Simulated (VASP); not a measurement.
# A VASP study of TaTeI (PBE + D3(BJ)): structure first, properties next, part 2 of 5

Aim: relax TaTeI, then compute properties on the relaxed cell. The cell is invented: other elements were put on sites of a known structure type. It may not be a known or stable phase.

VASP 6.6.1, plane waves and PAW; the level of theory is named at each step.

Still holding for the runs below: The k-mesh is coarse for a metal.

So far. Step 2 (Rough relaxation of the start cell): It ends with forces that vanish by symmetry and a pressure of -0.03 GPa.

## (3) Relaxing cell and atoms (PBE + D3(BJ))

Level of this step: PBE with D3(BJ); plane waves and PAW (Ta_pv, Te, I); invented cell (VASP).

Properties are meant for the cell that this level of theory prefers, so cell and atoms are relaxed first (ISIF = 3) until forces and stress are small; EDIFFG sets the threshold.

File INCAR:

```
SYSTEM = TaTeI
PREC = Accurate
ENCUT = 400
EDIFF = 1E-06
NELM = 100
ISMEAR = 0
SIGMA = 0.05
LREAL = .FALSE.
ALGO = Normal
GGA = PE
IVDW = 12
NBANDS = 18
LORBIT = 11
LWAVE = .FALSE.
LCHARG = .FALSE.
IBRION = 2
NSW = 60
ISIF = 3
EDIFFG = -0.01
```

File POSCAR:

```
TaTeI
1.0
    5.2027551402     -0.0000000002      0.0000000000
   -2.6013775757      4.5057181273      0.0000000000
    0.0000000000      0.0000000000      3.1462751261
Ta Te I
1 1 1
Direct
    0.0000000000      0.0000000000      0.0000000000
    0.6666666700      0.3333333300      0.5000000000
    0.3333333300      0.6666666700      0.5000000000
```

File KPOINTS:

```
Automatic mesh
0
Gamma
5 5 7
0 0 0
```

Potentials, in the order of the species: Ta_pv, Te and I (PBE family, release 64).

The run is started by

```console
> mpirun -np 1 vasp_std
```

Log:

```text
[... set-up lines as in an earlier step ...]
 entering main loop
       N       E                     dE             d eps       ncg     rms          rms(c)
DAV:   1     0.122112265298E+03    0.12211E+03   -0.99545E+03   728   0.966E+02
DAV:   2    -0.785663468487E+01   -0.12997E+03   -0.12764E+03  1014   0.232E+02
DAV:   3    -0.132187101807E+02   -0.53621E+01   -0.53139E+01   838   0.444E+01
DAV:   4    -0.133027981531E+02   -0.84088E-01   -0.84028E-01   940   0.605E+00
DAV:   5    -0.133043897269E+02   -0.15916E-02   -0.15915E-02   838   0.777E-01    0.187E+01
DAV:   6    -0.126986455067E+02    0.60574E+00   -0.56093E+00   768   0.947E+00    0.101E+01
DAV:   7    -0.125541416465E+02    0.14450E+00   -0.24233E+00   784   0.524E+00    0.665E+00
DAV:   8    -0.124629831247E+02    0.91159E-01   -0.68890E-01   776   0.364E+00    0.163E+00
DAV:   9    -0.124565952298E+02    0.63879E-02   -0.39461E-02   774   0.904E-01    0.487E-01
DAV:  10    -0.124563251467E+02    0.27008E-03   -0.17736E-03   804   0.222E-01    0.274E-01
DAV:  11    -0.124562362144E+02    0.88932E-04   -0.43434E-04   824   0.115E-01    0.763E-02
DAV:  12    -0.124561991569E+02    0.37058E-04   -0.31182E-04   812   0.740E-02    0.296E-02
DAV:  13    -0.124561890567E+02    0.10100E-04   -0.30564E-05   774   0.282E-02    0.159E-02
DAV:  14    -0.124561886579E+02    0.39879E-06   -0.57106E-07   432   0.504E-03
   1 F= -.14056932E+02 E0= -.14051137E+02  d E =-.140569E+02
 curvature:   0.00 expect dE= 0.000E+00 dE for cont linesearch  0.000E+00
 trial: gam= 0.00000 g(F)=  0.143E-43 g(S)=  0.361E-01 ort = 0.000E+00 (trialstep = 0.100E+01)
 search vector abs. value=  0.361E-01
 bond charge predicted
       N       E                     dE             d eps       ncg     rms          rms(c)
DAV:   1    -0.125553388377E+02   -0.99150E-01   -0.36432E+00   728   0.118E+01    0.185E+00
DAV:   2    -0.124793077911E+02    0.76031E-01   -0.26819E-01   858   0.210E+00    0.573E-01
DAV:   3    -0.124707876176E+02    0.85202E-02   -0.72415E-02   844   0.977E-01    0.357E-01
DAV:   4    -0.124661482550E+02    0.46394E-02   -0.18189E-02   800   0.549E-01    0.153E-01
DAV:   5    -0.124657911424E+02    0.35711E-03   -0.22890E-03   794   0.226E-01    0.114E-01
DAV:   6    -0.124657781210E+02    0.13021E-04   -0.11611E-04   860   0.523E-02    0.787E-02
DAV:   7    -0.124657810937E+02   -0.29727E-05   -0.33776E-05   846   0.299E-02    0.765E-03
DAV:   8    -0.124657806325E+02    0.46125E-06   -0.17266E-06   434   0.694E-03
   2 F= -.14068044E+02 E0= -.14062868E+02  d E =-.111111E-01
[...]
3 F= -.14070191E+02 E0= -.14064649E+02  d E =-.132587E-01
[...]
4 F= -.14070195E+02 E0= -.14064685E+02  d E =-.132630E-01
 curvature:  -0.30 expect dE=-0.208E-04 dE for cont linesearch -0.321E-07
 ZBRENT: accuracy reached
 trial: gam= 0.00368 g(F)=  0.658E-43 g(S)=  0.703E-04 ort =-0.626E-04 (trialstep = 0.946E+00)
 search vector abs. value=  0.703E-04
 bond charge predicted
       N       E                     dE             d eps       ncg     rms          rms(c)
DAV:   1    -0.124716352061E+02   -0.31857E-02   -0.91244E-03   774   0.730E-01    0.146E-01
DAV:   2    -0.124713961353E+02    0.23907E-03   -0.11208E-03   764   0.181E-01    0.612E-02
DAV:   3    -0.124713250837E+02    0.71052E-04   -0.36449E-04   756   0.587E-02    0.321E-02
DAV:   4    -0.124712958564E+02    0.29227E-04   -0.10884E-04   804   0.583E-02    0.233E-02
DAV:   5    -0.124712937929E+02    0.20634E-05   -0.71749E-06   832   0.151E-02    0.260E-02
DAV:   6    -0.124712932019E+02    0.59103E-06   -0.93067E-07   430   0.540E-03
   5 F= -.14070202E+02 E0= -.14064738E+02  d E =-.671462E-05
 trial-energy change:   -0.000007  1 .order   -0.000015   -0.000066    0.000036
 step:   0.4975(harm=  0.6103)  dis= 0.00000  next Energy=   -14.070212 (dE=-0.162E-04)
 reached required accuracy - stopping structural energy minimisation
```

Wall time 62 s (1 MPI rank of Intel Xeon Platinum 8488C (Sapphire Rapids), shared host); peak memory 0.19 GiB.

OUTCAR, selected parts (step 3):

```text
  LATTYP: Found a hexagonal cell.
 ALAT       =     5.2027551402
 C/A-ratio  =     0.6047325006

The static configuration has the point symmetry D_3h.

 Found     20 irreducible k-points:

   k-points           NKPTS =     20   k-points in BZ     NKDIM =     20   number of bands    NBANDS=     18

   dimension x,y,z NGX =    36 NGY =   36 NGZ =   24
   dimension x,y,z NGXF=    72 NGYF=   72 NGZF=   48

   ENCUT  =  400.0 eV  29.40 Ry    5.42 a.u.   8.48  8.48  5.13*2*pi/ulx,y,z

   NELECT =      24.0000    total number of electrons

 Edisp (eV)   -1.60175

 E-fermi :   8.5835

 k-point     1 :       0.0000    0.0000    0.0000
  band No.  band energies     occupation
    ...
      7       1.7969      2.00000
      8       5.4776      2.00000
      9       5.4776      2.00000
     10       5.5604      2.00000
     11       7.5537      2.00000
     12       8.7692      0.00000
     13       9.9382      0.00000
     14       9.9382      0.00000
     15       9.9704      0.00000
     16       9.9704      0.00000
    ...

 k-point     2 :       0.2000    0.0000    0.0000
  band No.  band energies     occupation
    ...
      7       2.2981      2.00000
      8       4.3842      2.00000
      9       5.7792      2.00000
     10       6.6762      2.00000
     11       7.5381      2.00000
     12       9.3526      0.00000
     13       9.9519      0.00000
     14      10.0694      0.00000
     15      10.1404      0.00000
     16      10.4393      0.00000
    ...

 Edisp (eV)   -1.59891

  Total      -0.01739    -0.01739    -0.02717     0.00000    -0.00000     0.00000
  in kB      -0.37745    -0.37745    -0.58990     0.00000    -0.00000     0.00000
  external pressure =       -0.45 kB  Pullay stress =        0.00 kB

  energy-cutoff  :      400.00
  volume of cell :       73.81
      direct lattice vectors                 reciprocal lattice vectors
     5.166638125 -0.000000000 -0.000000000     0.193549456  0.111745831 -0.000000000
    -2.583319068  4.474439875  0.000000000     0.000000000  0.223491661 -0.000000000
    -0.000000000  0.000000000  3.192586592     0.000000000 -0.000000000  0.313225647

 POSITION                                       TOTAL-FORCE (eV/Angst)
 -----------------------------------------------------------------------------------
     -0.00000      0.00000      0.00000        -0.000000     -0.000000      0.000000
      2.58332      1.49148      1.59629        -0.000000      0.000000      0.000000
     -0.00000      2.98296      1.59629         0.000000     -0.000000      0.000000
 -----------------------------------------------------------------------------------
    total drift:                                0.000006     -0.000003     -0.000000

  FREE ENERGIE OF THE ION-ELECTRON SYSTEM (eV)
  ---------------------------------------------------
  free  energy   TOTEN  =       -14.0702021585 eV

  energy  without entropy=      -14.0592741901  energy(sigma->0) =      -14.06473817

 total charge
# of ion       s       p       d       tot
------------------------------------------
    1        0.323   6.021   2.159   8.503
    2        1.455   1.775   0.091   3.320
    3        1.571   2.607   0.111   4.289
--------------------------------------------------
tot          3.349  10.402   2.361  16.113

[... 2 parts as in an earlier step ...]

[... 7 further parts left out ...]
```

Relaxation path:

```
step  energy less that of the first step (eV)  largest force (eV/Å)  pressure (GPa)  volume (Å³)
   1                                   0.0000                0.0000           -0.06        73.76
   2                                  -0.0111                0.0000            0.08        73.64
   3                                  -0.0133                0.0000            0.08        73.68
   4                                  -0.0133                0.0000            0.08        73.68
   5                                  -0.0133                0.0000           -0.04        73.81
```

```
conventional cell, symmetrised  before  after  change
                         a (Å)   5.203  5.167  -0.7 %
                         b (Å)   5.203  5.167  -0.7 %
                         c (Å)   3.146  3.193  +1.5 %
              volume (Å³/atom)   24.59  24.60  +0.1 %
```

The relaxed structure:

```
Ta Te I
1.0
     5.16664    0.00000    0.00000
    -2.58332    4.47444    0.00000
     0.00000    0.00000    3.19259
Ta Te I
1 1 1
Direct
  0.00000 0.00000 0.00000
  0.66667 0.33333 0.50000
  0.33333 0.66667 0.50000
```

This step gave:

| Item | Value |
| --- | --- |
| irreducible k-points | 20 |
| free energy (TOTEN) | -14.07 eV |
| energy at zero smearing | -14.06 eV |
| Fermi energy | 8.584 eV |
| pressure | -0.04483 GPa |
| SCF cycles over all ionic steps | 39 |

It ends with forces that vanish by symmetry and a pressure of -0.04 GPa.

## (4) Density, ELF and potential (PBE + D3(BJ))

The relaxed cell gets a fresh self-consistent run, on a basis set for its own volume, to fix the density and to check the remaining stress.

Edit INCAR of step 3 so:

```diff
@@ -14,6 +14,5 @@
 LWAVE = .FALSE.
-LCHARG = .FALSE.
-IBRION = 2
-NSW = 60
-ISIF = 3
-EDIFFG = -0.01
+LCHARG = .TRUE.
+ISIF = 2
+LELF = .TRUE.
+LVHAR = .TRUE.
```

File POSCAR:

```
TaTeI
1.0
    5.1666381252     -0.0000000002      0.0000000000
   -2.5833190681      4.4744398746      0.0000000000
    0.0000000000      0.0000000000      3.1925865917
Ta Te I
1 1 1
Direct
    0.0000000000      0.0000000000      0.0000000000
    0.6666666700      0.3333333300      0.5000000000
    0.3333333300      0.6666666700      0.5000000000
```

KPOINTS is that of step 3.

The run is started by

```console
> mpirun -np 1 vasp_std
```

Log:

```text
[... set-up lines as in an earlier step ...]
 entering main loop
       N       E                     dE             d eps       ncg     rms          rms(c)
DAV:   1     0.117074682460E+03    0.11707E+03   -0.99701E+03   760   0.962E+02
DAV:   2    -0.725574998513E+01   -0.12433E+03   -0.12223E+03   950   0.224E+02
DAV:   3    -0.132089075907E+02   -0.59532E+01   -0.58303E+01   872   0.448E+01
DAV:   4    -0.133246917875E+02   -0.11578E+00   -0.11529E+00   882   0.632E+00
DAV:   5    -0.133266416878E+02   -0.19499E-02   -0.19497E-02   866   0.870E-01    0.187E+01
DAV:   6    -0.126949024329E+02    0.63174E+00   -0.55746E+00   780   0.956E+00    0.102E+01
DAV:   7    -0.125528231632E+02    0.14208E+00   -0.21359E+00   802   0.499E+00    0.636E+00
DAV:   8    -0.124751249375E+02    0.77698E-01   -0.54325E-01   782   0.337E+00    0.180E+00
DAV:   9    -0.124724181485E+02    0.27068E-02   -0.15673E-02   836   0.646E-01    0.865E-01
DAV:  10    -0.124714512002E+02    0.96695E-03   -0.30437E-03   792   0.304E-01    0.262E-01
DAV:  11    -0.124713718837E+02    0.79317E-04   -0.31074E-04   870   0.979E-02    0.109E-01
DAV:  12    -0.124713554630E+02    0.16421E-04   -0.23104E-04   818   0.661E-02    0.253E-02
DAV:  13    -0.124713484839E+02    0.69791E-05   -0.36368E-05   794   0.291E-02    0.121E-02
DAV:  14    -0.124713483974E+02    0.86545E-07   -0.21818E-06   432   0.595E-03
   1 F= -.14070257E+02 E0= -.14064800E+02  d E =-.109146E-01
```

Run time: 28 s. Hardware: 1 MPI rank; peak memory 0.19 GiB.

From OUTCAR (step 4):

```text
  LATTYP: Found a hexagonal cell.
 ALAT       =     5.1666381252
 C/A-ratio  =     0.6179233990

The static configuration has the point symmetry D_3h.

 Found     20 irreducible k-points:

   ENCUT  =  400.0 eV  29.40 Ry    5.42 a.u.   8.43  8.43  5.21*2*pi/ulx,y,z

   NELECT =      24.0000    total number of electrons

 E-fermi :   8.5838

 k-point     1 :       0.0000    0.0000    0.0000
  band No.  band energies     occupation
    ...
      7       1.7969      2.00000
      8       5.4775      2.00000
      9       5.4775      2.00000
     10       5.5604      2.00000
     11       7.5537      2.00000
     12       8.7694      0.00000
     13       9.9387      0.00000
     14       9.9387      0.00000
     15       9.9708      0.00000
     16       9.9708      0.00000
    ...

 k-point     2 :       0.2000    0.0000    0.0000
  band No.  band energies     occupation
    ...
      7       2.2981      2.00000
      8       4.3842      2.00000
      9       5.7792      2.00000
     10       6.6763      2.00000
     11       7.5380      2.00000
     12       9.3528      0.00000
     13       9.9522      0.00000
     14      10.0697      0.00000
     15      10.1409      0.00000
     16      10.4396      0.00000
    ...

 Edisp (eV)   -1.59891

  Total      -0.02272    -0.02272    -0.03412     0.00000    -0.00000     0.00000
  in kB      -0.49321    -0.49321    -0.74064     0.00000    -0.00000     0.00000
  external pressure =       -0.58 kB  Pullay stress =        0.00 kB

  energy-cutoff  :      400.00
  volume of cell :       73.81
      direct lattice vectors                 reciprocal lattice vectors
     5.166638125 -0.000000000  0.000000000     0.193549456  0.111745831  0.000000000
    -2.583319068  4.474439875  0.000000000     0.000000000  0.223491661  0.000000000
     0.000000000  0.000000000  3.192586592     0.000000000  0.000000000  0.313225647

 POSITION                                       TOTAL-FORCE (eV/Angst)
 -----------------------------------------------------------------------------------
      0.00000      0.00000      0.00000         0.000000     -0.000000      0.000000
      2.58332      1.49148      1.59629         0.000000      0.000000      0.000000
     -0.00000      2.98296      1.59629        -0.000000     -0.000000      0.000000
 -----------------------------------------------------------------------------------
    total drift:                                0.000006     -0.000003     -0.000000

  FREE ENERGIE OF THE ION-ELECTRON SYSTEM (eV)
  ---------------------------------------------------
  free  energy   TOTEN  =       -14.0702573540 eV

  energy  without entropy=      -14.0593427543  energy(sigma->0) =      -14.06480005

 total charge
# of ion       s       p       d       tot
------------------------------------------
    1        0.323   6.021   2.159   8.503
    2        1.455   1.775   0.091   3.321
    3        1.571   2.607   0.111   4.289
--------------------------------------------------
tot          3.349  10.403   2.361  16.112

[... 4 parts as in an earlier step ...]

[... 6 further parts left out ...]
```

This step gave:

- SCF cycles: 14
- pressure: -0.05757 GPa

Valence electrons inside each PAW sphere by angular momentum. Sphere charges, by row:

```
atom  s (e)  p (e)  d (e)  tot (e)
 Ta1  0.323  6.021  2.159    8.503
 Te2  1.455  1.775  0.091    3.321
  I3  1.571  2.607  0.111    4.289
```

Electrostatic potential energy in the ab plane at fractional z = 0.500, with atoms of Te and I within 0.2 Å of it. With pseudopotentials it is smooth inside the atoms' cores, unlike the true potential.

Ten even steps from '_' (-99 eV) to '@' (2 eV), each cell a mean:
```
@@@@@@@@@@@@@@@@@@@@@@@@@@@@
@@@@@@@@%%##**##@@@@@@@@@@@@
@@@@@@%%==::::++%%@@@@@@@@@@
@@@@%%==____..++@@@@@@@@@@@@
@@@@**..____::##@@@@@@@@@@@@
@@%%==..__..++@@@@@@@@@@@@@@
@@%%++----**%%@@@@##++**%%@@
@@@@%%##%%@@@@%%++::..--**@@
@@@@@@@@@@@@@@**..____::##@@
@@@@@@@@@@@@%%--____..++%%@@
@@@@@@@@@@@@##--....==%%@@@@
@@@@@@@@@@@@%%++==**%%@@@@@@
@@@@@@@@@@@@@@%%%%@@@@@@@@@@
@@@@@@@@@@@@@@@@@@@@@@@@@@@@
```
Columns run along a (5.2 Å; values clipped at the 3rd and 97th percentile), rows up along b (5.2 Å). Atoms in or near the plane, at fractional coordinates: Te at (0.67, 0.33), I at (0.33, 0.67).

ELF in the ab plane at fractional z = 0.500, with atoms of Te and I within 0.2 Å of it. It is the smooth field of the valence electrons, not physical close to the nuclei.

Ten even steps from '0' (0.22) to '9' (0.83), each cell a mean:
```
53101344310146
31147898730144
00489999830122
03898799710121
05986699402441
17987895147872
27999962589983
16998515899983
03552148977983
00100389878972
00001699999851
33213689998522
55322456653224
65300012100136
```
Columns run along a (5.2 Å), rows up along b (5.2 Å). Atoms in or near the plane, at fractional coordinates: Te at (0.67, 0.33), I at (0.33, 0.67).

Valence density in the ab plane at fractional z = 0.500, with atoms of Te and I within 0.2 Å of it. It is the smooth field of the valence electrons, not physical close to the nuclei.

Ten even steps from '_' (-0.31 e/Å³) to '@' (0.66 e/Å³), each cell a mean:
```
++++====++******++++====++++
======++##@@@@%%**++====++++
====++%%@@%%@@@@##++========
==++%%@@++::##@@##++========
++**@@##__..%%@@**++++++++==
++##@@##==##@@##++++******++
**%%@@@@@@@@##****##%%%%##**
++**%%%%%%**++**%%**++##%%**
++++****++++**%%**..::####++
==========++####--__==##**++
==========++####++++####++==
==========++##%%%%%%##++====
++++======++**####**++====++
++++======++++**++++======++
```
Columns run along a (5.2 Å), rows up along b (5.2 Å). Atoms in or near the plane, at fractional coordinates: Te at (0.67, 0.33), I at (0.33, 0.67).

In this run the pressure is -0.06 GPa, small enough to go on; single stress components reach 0.07 GPa.

(Continued in part 3 of 5.)

[Lines on the potential files, build, host, timing and source positions are cut from VASP's logs without a mark.]

[Logs are printed without paths, hosts, clocks, repeated set-up lines and the standing remarks that a program may print on its own settings, such as how far it seeks lower states.]

[Hosts, paths, dates, database ids (printed as entryN), source tags and the programs' standing remarks are cut or masked in the printed files.]

[A measured line is paired with the nearest computed mode of its activity, which favours agreement.]

[In band tables of VASP the shares of atoms and orbitals are scaled to a sum of 1 inside the atoms' spheres.]
